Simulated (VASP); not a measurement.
OSZICAR of a VASP run on K2O (antifluorite):

### OSZICAR
```
       N       E                     dE             d eps       ncg     rms          rms(c)
DAV:   1     0.166324502392E+03    0.16632E+03   -0.11903E+04   640   0.139E+03
DAV:   2    -0.497428302729E+01   -0.17130E+03   -0.16879E+03   800   0.369E+02
DAV:   3    -0.146507772133E+02   -0.96765E+01   -0.96609E+01  1152   0.713E+01
DAV:   4    -0.147610217039E+02   -0.11024E+00   -0.11023E+00   936   0.745E+00
DAV:   5    -0.147638111700E+02   -0.27895E-02   -0.27894E-02  1016   0.734E-01    0.101E+01
DAV:   6    -0.110213440001E+02    0.37425E+01   -0.31400E+01   640   0.237E+01    0.872E+00
DAV:   7    -0.107638046599E+02    0.25754E+00   -0.25856E+00   736   0.890E+00    0.494E+00
DAV:   8    -0.106617103284E+02    0.10209E+00   -0.49615E-01   832   0.515E+00    0.557E-01
DAV:   9    -0.106580396192E+02    0.36707E-02   -0.49075E-02   856   0.149E+00    0.262E-01
DAV:  10    -0.106596349362E+02   -0.15953E-02   -0.32669E-03   760   0.369E-01    0.106E-01
DAV:  11    -0.106607004972E+02   -0.10656E-02   -0.13883E-03   712   0.215E-01    0.865E-02
DAV:  12    -0.106607440825E+02   -0.43585E-04   -0.85502E-05   992   0.741E-02    0.139E-02
DAV:  13    -0.106607549427E+02   -0.10860E-04   -0.43569E-05   744   0.371E-02    0.946E-03
DAV:  14    -0.106607546154E+02    0.32726E-06   -0.87234E-06   816   0.185E-02    0.144E-03
DAV:  15    -0.106607547085E+02   -0.93105E-07   -0.45584E-07   840   0.512E-03
   1 F= -.10660755E+02 E0= -.10660755E+02  d E =0.000000E+00
```

Q: Which electronic solver shows in the log?

A: It is blocked Davidson (ALGO = Normal, or the opening steps of other solvers). The INCAR had ALGO = Normal.

Q: Can the final energy be trusted as converged?

A: The run converged. It stopped with EDIFF = 1E-7, NELM = 100 (PBEsol GGA, plane waves, VASP's PBE PAW potentials (set 64)).

The compound is K2O in the antifluorite structure. It was relaxed first.
